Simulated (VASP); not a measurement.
These are r2SCAN meta-GGA, VASP's PBE PAW potentials (set 64) (plane waves; VASP) values and carry that method's errors.

The input files of a VASP run:

POSCAR:
```
NaI
1
   -0.0000000000     3.2231658243     3.2231658243
    3.2231658243     0.0000000000     3.2231658243
    3.2231658243     3.2231658243    -0.0000000000
Na I
1 1
Direct
  0.0077563493   0.0077563493  -0.0077563493
  0.5000000000   0.5000000000   0.5000000000
```

INCAR:
```
! general
SYSTEM  = NaI
PREC    = Accurate
ENCUT   = 480   ! plane-wave cut-off (eV)
LREAL   = .False.   ! projection in real space or not
LASPH   = .True.

! electronic loop
EDIFF   = 1E-7   ! SCF stop (eV)
NELM    = 100   ! most electronic steps
ALGO    = Normal
LMAXMIX = 4   ! l cut-off of mixed one-centre charges
LMIXTAU = .True.

! smearing
ISMEAR  = 0
SIGMA   = 0.05

! functional
METAGGA = R2SCAN

! ions
ISIF    = 2   ! forces and stress, cell fixed

! output
LWAVE   = .False.
LCHARG  = .False.
```

### KPOINTS
```
Automatic mesh
0
Gamma
8 8 8
0 0 0
```

POTCAR, in this order: Na_pv I (PBE.64 set). Program: vasp_std.

The run wrote:

### OSZICAR
```
       N       E                     dE             d eps       ncg     rms          rms(c)
DAV:   1     0.474086695032E+02    0.47409E+02   -0.66197E+03  1298   0.117E+03
DAV:   2    -0.264128384718E+02   -0.73822E+02   -0.69624E+02  1440   0.234E+02
DAV:   3    -0.324069140220E+02   -0.59941E+01   -0.59568E+01  1585   0.664E+01
DAV:   4    -0.325724725492E+02   -0.16556E+00   -0.16537E+00  1509   0.116E+01
DAV:   5    -0.325773365607E+02   -0.48640E-02   -0.48637E-02  1579   0.210E+00    0.221E+00
DAV:   6    -0.309823242702E+02    0.15950E+01   -0.39811E-01  1361   0.809E+00    0.212E+00
DAV:   7    -0.310235400917E+02   -0.41216E-01   -0.19529E-01  1316   0.616E+00    0.542E-01
DAV:   8    -0.311108392671E+02   -0.87299E-01   -0.17805E-01  1310   0.445E+00    0.286E-01
DAV:   9    -0.310749557702E+02    0.35883E-01   -0.90480E-02  1310   0.384E+00    0.365E-01
DAV:  10    -0.309109771818E+02    0.16398E+00   -0.77031E-02  1298   0.387E+00    0.143E-01
DAV:  11    -0.310827416025E+02   -0.17176E+00   -0.61121E-02  1298   0.330E+00    0.688E-02
DAV:  12    -0.310816797624E+02    0.10618E-02   -0.73745E-04  1583   0.344E-01    0.781E-02
DAV:  13    -0.310806742736E+02    0.10055E-02   -0.34492E-03  1304   0.812E-01    0.601E-02
DAV:  14    -0.310845364622E+02   -0.38622E-02   -0.12559E-03  1310   0.442E-01    0.276E-02
DAV:  15    -0.310846258194E+02   -0.89357E-04   -0.65806E-05  1340   0.106E-01    0.325E-02
DAV:  16    -0.310846311796E+02   -0.53602E-05   -0.21164E-06  1454   0.199E-02    0.261E-02
DAV:  17    -0.310846338662E+02   -0.26866E-05   -0.49092E-06  1346   0.285E-02    0.230E-02
DAV:  18    -0.310846297381E+02    0.41281E-05   -0.16015E-05  1337   0.593E-02    0.866E-03
DAV:  19    -0.310846215433E+02    0.81948E-05   -0.21496E-06  1322   0.226E-02    0.691E-03
DAV:  20    -0.310846216090E+02   -0.65631E-07   -0.39482E-08  1487   0.246E-03
   1 F= -.31084622E+02 E0= -.31084622E+02  d E =-.440258E-12
```

**OUTCAR**
```
------------------------ aborting loop because EDIFF is reached ----------------------------------------
  FORCE on cell =-STRESS in cart. coord.  units (eV):
  Direction    XX          YY          ZZ          XY          YZ          ZX
  --------------------------------------------------------------------------------------
  Total        0.0104484      0.0104484      0.0323621      0.0000000     -0.0000000      0.0000000
  in kB        0.2499675      0.2499675      0.7742298      0.0000000     -0.0000000      0.0000000
  external PRESSURE =       0.4247216 kB  Pullay stress =       0.0000000 kB
  volume of cell :       66.97
      direct lattice vectors                 reciprocal lattice vectors
     0.000000000  3.223165824  3.223165824    -0.155126986  0.155126986  0.155126986
     3.223165824  0.000000000  3.223165824     0.155126986 -0.155126986  0.155126986
     3.223165824  3.223165824  0.000000000     0.155126986  0.155126986 -0.155126986
 POSITION                                       TOTAL-FORCE (eV/Angst)
 -----------------------------------------------------------------------------------
      3.22317      3.22317      0.05000         0.000000      0.000000     -0.054018
      3.22317      3.22317      3.22317         0.000000      0.000000      0.054018
 -----------------------------------------------------------------------------------
    total drift:                                0.000020      0.000020     -0.007106
  FREE ENERGIE OF THE ION-ELECTRON SYSTEM (eV)
  ---------------------------------------------------
  free  energy   TOTEN  =       -31.0846216090 eV

  energy  without entropy=      -31.0846216090  energy(sigma->0) =      -31.08462161
```
(Selected blocks of OUTCAR.)

The compound is NaI in the rock salt structure. This cell was strained or had an atom moved on purpose.
